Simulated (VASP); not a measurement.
**K₂Se in VASP 6.6.1, single-point calculation**

INCAR

```
ISIF = 2
NSW = 0
NELM = 120
ISMEAR = -1
ENCUT = 800
IBRION = -1
LREAL = .FALSE.
PREC = Accurate
LASPH = .TRUE.
NBANDS = 24
SIGMA = 0.02
METAGGA = MS2
EDIFF = 1E-7
LWAVE = .FALSE.
LCHARG = .FALSE.
```

KPOINTS

```
KPOINTS created by Atomic Simulation Environment
0
Gamma
6 6 6
0 0 0
```

POSCAR

```
Se K
 1.0000000000000000
     0.0000000000000000    3.8404985351701622    3.8404985351701622
     3.8404985351701622    0.0000000000000000    3.8404985351701622
     3.8404985351701622    3.8404985351701622    0.0000000000000000
 Se  K
   1   2
Cartesian
 -0.0000000000000000  0.0000000000000000 -0.0000000000000000
  1.9202492675850811  1.9202492675850811  1.9202492675850811
  5.7607478027552439  5.7607478027552439  5.7607478027552439
```

The recommended PBE PAW datasets give the neutral cell 24 valence electrons.

Command

```
mpirun -np 1 vasp_std
```

OSZICAR

```
N       E                     dE             d eps       ncg     rms          rms(c)
DAV:   1     0.163172942237E+03    0.16317E+03   -0.12181E+04   768   0.112E+03
DAV:   2    -0.144142603666E+02   -0.17759E+03   -0.16760E+03   896   0.299E+02
DAV:   3    -0.318090045170E+02   -0.17395E+02   -0.17149E+02  1536   0.623E+01
DAV:   4    -0.326570198726E+02   -0.84802E+00   -0.84496E+00  1144   0.150E+01
DAV:   5    -0.326818598161E+02   -0.24840E-01   -0.24833E-01  1088   0.186E+00    0.893E+00
DAV:   6    -0.213916658886E+02    0.11290E+02   -0.46047E+01  1032   0.290E+01    0.542E+00
DAV:   7    -0.204185850436E+02    0.97308E+00   -0.18572E+00  1072   0.108E+01    0.377E+00
DAV:   8    -0.205004333590E+02   -0.81848E-01   -0.37250E-01   992   0.438E+00    0.211E+00
DAV:   9    -0.205983283711E+02   -0.97895E-01   -0.21580E-01  1320   0.317E+00    0.146E+00
DAV:  10    -0.206467260600E+02   -0.48398E-01   -0.79495E-02  1264   0.208E+00    0.523E-01
DAV:  11    -0.206476146068E+02   -0.88855E-03   -0.17499E-03  1320   0.281E-01    0.399E-01
DAV:  12    -0.206523439526E+02   -0.47293E-02   -0.12903E-02  1056   0.884E-01    0.370E-01
DAV:  13    -0.206523907252E+02   -0.46773E-04   -0.77413E-04  1152   0.213E-01    0.124E-01
DAV:  14    -0.206525175161E+02   -0.12679E-03   -0.45954E-04  1144   0.182E-01    0.430E-02
DAV:  15    -0.206525114055E+02    0.61106E-05   -0.19862E-05   984   0.424E-02    0.295E-02
DAV:  16    -0.206525320984E+02   -0.20693E-04   -0.67468E-06  1032   0.151E-02    0.162E-02
DAV:  17    -0.206525384522E+02   -0.63538E-05   -0.37636E-06  1176   0.161E-02    0.105E-02
DAV:  18    -0.206525335490E+02    0.49032E-05   -0.17305E-06  1312   0.965E-03    0.151E-03
DAV:  19    -0.206525329128E+02    0.63623E-06   -0.17696E-07  1072   0.258E-03    0.840E-04
DAV:  20    -0.206525328405E+02    0.72322E-07   -0.98256E-09   592   0.934E-04
   1 F= -.20652533E+02 E0= -.20652533E+02  d E =-.694456E-11
```

From OUTCAR

```
k-points           NKPTS =     16   k-points in BZ     NKDIM =     16   number of bands    NBANDS=     24

   NELECT =      24.0000    total number of electrons

   dimension x,y,z NGX =    50 NGY =   50 NGZ =   50
   dimension x,y,z NGXF=   100 NGYF=  100 NGZF=  100

  energy-cutoff  :      800.00
  volume of cell :      113.29
      direct lattice vectors                 reciprocal lattice vectors
     0.000000000  3.840498535  3.840498535    -0.130191431  0.130191431  0.130191431
     3.840498535  0.000000000  3.840498535     0.130191431 -0.130191431  0.130191431
     3.840498535  3.840498535  0.000000000     0.130191431  0.130191431 -0.130191431

 k-points in reciprocal lattice and weights: KPOINTS created by Atomic Simulation Env
   0.00000000  0.00000000  0.00000000       0.005
   0.16666667  0.00000000  0.00000000       0.037
   0.33333333  0.00000000  0.00000000       0.037
   0.50000000  0.00000000  0.00000000       0.019
   0.16666667  0.16666667  0.00000000       0.028
   0.33333333  0.16666667  0.00000000       0.111
   0.50000000  0.16666667  0.00000000       0.111
  -0.33333333  0.16666667  0.00000000       0.111
   ...

 E-fermi :  -0.3610

 k-point     1 :       0.0000    0.0000    0.0000
  band No.  band energies     occupation
      1     -31.6264      2.00000
      2     -31.5780      2.00000
      3     -14.0956      2.00000
      4     -14.0956      2.00000
      5     -14.0956      2.00000
      6     -13.9264      2.00000
      7     -13.9264      2.00000
      8     -13.9264      2.00000
      9     -11.1130      2.00000
     10      -0.9747      2.00000
     11      -0.9747      2.00000
     12      -0.9747      2.00000
     13       1.6887      0.00000
     14       4.9949      0.00000
     15       4.9949      0.00000
     16       6.9564      0.00000
     17       6.9564      0.00000
     18       6.9564      0.00000
     19       7.4278      0.00000
     20       7.4278      0.00000
     21       7.4278      0.00000
     22       9.7417      0.00000
     23       9.7417      0.00000
     24       9.7417      0.00000

 k-point     2 :       0.1667    0.0000    0.0000
  band No.  band energies     occupation
      1     -31.6230      2.00000
      2     -31.5811      2.00000
      3     -14.0915      2.00000
      4     -14.0856      2.00000
      5     -14.0856      2.00000
      6     -13.9584      2.00000
      7     -13.9390      2.00000
      8     -13.9390      2.00000
      9     -11.0696      2.00000
     10      -1.1662      2.00000
     11      -0.9513      2.00000
     12      -0.9513      2.00000
     13       2.2207      0.00000
     14       4.9824      0.00000
     15       4.9824      0.00000
     16       6.3102      0.00000
     17       7.0008      0.00000
     18       7.1567      0.00000
     19       7.1567      0.00000
     20       7.3277      0.00000
     21       7.3277      0.00000
     22       9.5523      0.00000
     23       9.5523      0.00000
     24       9.8690      0.00000

 ...

  Total        0.0311249      0.0311249      0.0311249      0.0000000     -0.0000000      0.0000000
  in kB        0.4401758      0.4401758      0.4401758      0.0000000     -0.0000000      0.0000000
  external PRESSURE =       0.4401758 kB  Pullay stress =       0.0000000 kB

 POSITION                                       TOTAL-FORCE (eV/Angst)
 -----------------------------------------------------------------------------------
      0.00000      0.00000      0.00000        -0.000000     -0.000000     -0.000000
      1.92025      1.92025      1.92025        -0.000000     -0.000000     -0.000000
      5.76075      5.76075      5.76075         0.000000      0.000000      0.000000
 -----------------------------------------------------------------------------------
    total drift:                               -0.000000      0.000000     -0.000000

  FREE ENERGIE OF THE ION-ELECTRON SYSTEM (eV)
  ---------------------------------------------------
  free  energy   TOTEN  =       -20.6525328405 eV

  energy  without entropy=      -20.6525328405  energy(sigma->0) =      -20.65253284
```

It converged. Results: gap between bands v and c on the k mesh 2.55 eV; least direct gap on the k mesh 2.66 eV; pressure 0.0 GPa. Band v is the last that the valence electrons fill when counted band by band, and c is the next.

On sound settings PBE gives a gap of 2.15 eV on its mesh and a pressure of 0.5 GPa for the intended cell.

The run took about 6.9 min on one core of a shared host (Intel Xeon Platinum 8488C) and held 0.38 GiB at most.
